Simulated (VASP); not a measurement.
The system is LiTaBr4.

```
Li Ta Br
1.0
     4.23840    0.00000    0.00000
    -2.11920    3.67057    0.00000
     0.00000    0.00000    8.78294
Li Ta Br
1 1 4
Cartesian
  0.0000 0.0000 4.3915
  0.0000 0.0000 0.0000
  0.0000 2.4470 6.4703
  0.0000 2.4470 2.3126
  2.1192 1.2235 6.4703
  2.1192 1.2235 2.3126
```

The cell was built by a generator and needn't be a form met in nature.

The cell isn't the ideal one: species swapped into the TaVB4 type (P6/mmm, No. 191).

| Quantity | Value |
| --- | --- |
| Program | VASP 6.6.1 |
| Task | relaxation of cell and atoms |
| Functional | PBE |
| Potentials or basis | VASP PAW PBE potentials, release 64 (Li_sv, Ta_pv, Br) |
| Cutoff | 600 eV |
| k mesh | 6 × 6 × 2 |
| Occupations | gaussian, width 0.1 eV |
| Spin | no spin polarisation |

At the start: pressure 18.6 GPa; volume 22.77 Å³/atom.

Where does the relaxation end?

Over 18 steps the energy falls by 1236.1 meV/atom and the volume is 24.64 Å³/atom (+8.2 %); space group P6/mmm (No. 191, to 0.05 Å).

Step by step:
| step | energy change (eV) | largest force (eV/Å) | pressure (GPa) | volume (Å³) |
| --- | --- | --- | --- | --- |
| 1 | 0.0000 | 0.1498 | 18.55 | 136.64 |
| 2 | -4.6414 | 0.8378 | -2.70 | 192.45 |
| 3 | -4.6656 | 0.8461 | -3.13 | 195.84 |
| 4 | -4.6635 | 0.8513 | -3.83 | 202.69 |
| 5 | -4.6719 | 0.8491 | -3.37 | 197.97 |
| 6 | -5.7414 | 1.0878 | -4.43 | 184.62 |
| 7 | -5.6863 | 0.7101 | 2.98 | 139.68 |
| 8 | -6.4980 | 0.7810 | -3.40 | 158.90 |
| 9 | -6.5168 | 1.0133 | -4.24 | 164.69 |
| 10 | -7.0248 | 0.1525 | 2.06 | 137.57 |
| 11 | -7.0458 | 0.3575 | 0.64 | 141.38 |
| 12 | -7.3342 | 0.4059 | 1.19 | 140.94 |
| 13 | -7.3363 | 0.4145 | 1.26 | 140.89 |
| 14 | -7.3358 | 0.4316 | 1.41 | 140.80 |
| 15 | -7.3369 | 0.4221 | 1.33 | 140.85 |
| 16 | -7.3996 | 0.2144 | 0.06 | 146.01 |
| 17 | -7.4080 | 0.1145 | -0.50 | 148.75 |
| 18 | -7.4165 | 0.0202 | 0.01 | 147.81 |

Final structure:
```
Li Ta Br
1.0
     5.00893    0.00000    0.00000
    -2.50446    4.33786    0.00000
     0.00000    0.00000    6.80277
Li Ta Br
1 1 4
Direct
  0.00000 0.00000 0.50000
  0.00000 0.00000 0.00000
  0.33333 0.66667 0.77405
  0.33333 0.66667 0.22595
  0.66667 0.33333 0.77405
  0.66667 0.33333 0.22595
```

Caveat: the cutoff is under 1.25 times the usual one of these potentials, so pressure, stress and relaxed cells hold a basis-set (Pulay) error.

Time and hardware: the PBE cell relaxation behind this (6 atoms in its input) needed 20 min on one MPI rank of Intel Xeon Platinum 8259CL (Skylake/Cascade Lake). The command was `mpirun -np 1 vasp_std > vasp.out`. The host was shared with other jobs, which can slow a run.
